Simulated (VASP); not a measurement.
VASP runs on MgSnF$_{6}$ (space group R-3) share one base input (PBEsol GGA, plane waves, VASP's PBE PAW potentials (set 64)) and change the settings named in each case.

### KPOINTS
```
Automatic mesh
0
Gamma
5 5 5
0 0 0
```

POSCAR:
```
MgSnF6
1
    2.5624380000     1.4794240000     4.5759320000
   -2.5624380000     1.4794240000     4.5759320000
    0.0000000000    -2.9588490000     4.5759320000
Mg Sn F
1 1 6
Direct
  0.5000000000   0.5000000000   0.5000000000
  0.0000000000   0.0000000000   0.0000000000
  0.7494000000   0.1321370000   0.3675500000
  0.2506000000   0.8678630000   0.6324500000
  0.3675500000   0.7494000000   0.1321370000
  0.6324500000   0.2506000000   0.8678630000
  0.1321370000   0.3675500000   0.7494000000
  0.8678630000   0.6324500000   0.2506000000
```

INCAR:
```
LASPH = .True.
ISMEAR = 0   ! Gaussian
SYSTEM = MgSnF6
LWAVE = .False.
SIGMA = 0.01   ! width (eV)
ALGO = Normal   ! blocked Davidson
ISIF = 2   ! forces and stress, cell fixed
LCHARG = .False.
GGA = PS   ! PBEsol
LREAL = .False.
PREC = Accurate
NELM = 100
ENCUT = 400   ! plane-wave cut-off (eV)
LMAXMIX = 4   ! l cut-off of mixed one-centre charges
EDIFF = 1E-6   ! SCF stop (eV)
```

POTCAR, in this order: Mg Sn_d F (PBE.64 set). Program: vasp_std.

```tsv
change	E(σ→0) (eV/atom)	pressure (GPa)
base run	-5.1230	-6.79
GGA removed, POTCAR Mg Sn_d F (LDA.64 set)	-5.4934	-11.50
GGA_COMPAT = .FALSE., LNONCOLLINEAR = .TRUE., LSORBIT = .TRUE., MAGMOM = 0.0 0.0 0.0 0.0 0.0 0.0 0.0 0.0 0.0 0.0 0.0 0.0 0.0 0.0 0.0 0.0 0.0 0.0 0.0 0.0 0.0 0.0 0.0 0.0, program vasp_ncl	___	___
KPOINTS 2×2×2 Γ-centred mesh	-5.1233	-6.66
```

Problem. Fill in the missing entries.

Solution. 
- GGA_COMPAT = .FALSE., LNONCOLLINEAR = .TRUE., LSORBIT = .TRUE., MAGMOM = 0.0 0.0 0.0 0.0 0.0 0.0 0.0 0.0 0.0 0.0 0.0 0.0 0.0 0.0 0.0 0.0 0.0 0.0 0.0 0.0 0.0 0.0 0.0 0.0, program vasp_ncl, E(σ→0) (eV/atom): -5.1275
- GGA_COMPAT = .FALSE., LNONCOLLINEAR = .TRUE., LSORBIT = .TRUE., MAGMOM = 0.0 0.0 0.0 0.0 0.0 0.0 0.0 0.0 0.0 0.0 0.0 0.0 0.0 0.0 0.0 0.0 0.0 0.0 0.0 0.0 0.0 0.0 0.0 0.0, program vasp_ncl, pressure (GPa): -6.81

Energies of different potentials or functionals have different zeros.   At this cut-off the pressure may carry a Pulay error.

The structure comes from a computed database's MgSnF6 entry (R-3); how it stands against other phases isn't given here. The cell was not relaxed at this level, its lattice was scaled by up to 2.5 %.
